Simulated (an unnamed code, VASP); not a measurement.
**BaAlH4 in VASP and in the unnamed code**

```
CELL_PARAMETERS angstrom
-0.05720 5.50518 0.00184
5.43799 -0.05720 -0.00157
2.69222 2.72185 -6.42767
ATOMIC_POSITIONS crystal
Ba 0.38184 0.13854 0.73825
Ba 0.60123 0.88289 0.24268
H 0.92658 0.78876 0.89419
H 0.31331 0.15070 0.42779
H 0.68841 0.27541 0.94094
H 0.76475 0.42109 0.43572
H 0.06332 0.12126 0.09601
H 0.68397 0.79146 0.55755
H 0.32022 0.72094 0.06293
H 0.19878 0.62924 0.56034
Al 0.85187 0.59005 0.74421
Al 0.15349 0.36538 0.19972
```

The cell was built by a generator and needn't be a form met in nature.

Alike in both runs: task single point; functional PBE; k mesh 4 × 4 × 3; no spin polarisation.

```csv
,VASP,unnamed code
version,VASP 6.6.1,unnamed code
potentials or method,"VASP PAW PBE potentials, release 64 (Ba_sv, H, Al)",PAW plane waves
plane-wave cutoff (eV),520,420
occupations,"fermi-dirac, width 0.1 eV",fermi-dirac
valence electrons in the cell,34,34
```

The unnamed code gave:

| Item | Value |
| --- | --- |
| pressure (GPa) | -3.1 |
| largest component of the traceless stress (GPa) | 0.88 |
| rms of the force components (eV/Å) | 0.642 |

Which values does VASP return?

Pressure (GPa): -2.9; largest component of the traceless stress (GPa): 1.00; rms of the force components (eV/Å): 0.659.

Atom by atom the forces differ by 0.020 eV/Å (rms over components).

Caveats: forces of over 1 eV/Å show positions far from the minimum, so gaps and moduli don't describe the material at rest. The runs have no spin-orbit coupling, so splittings on Ba are missing.
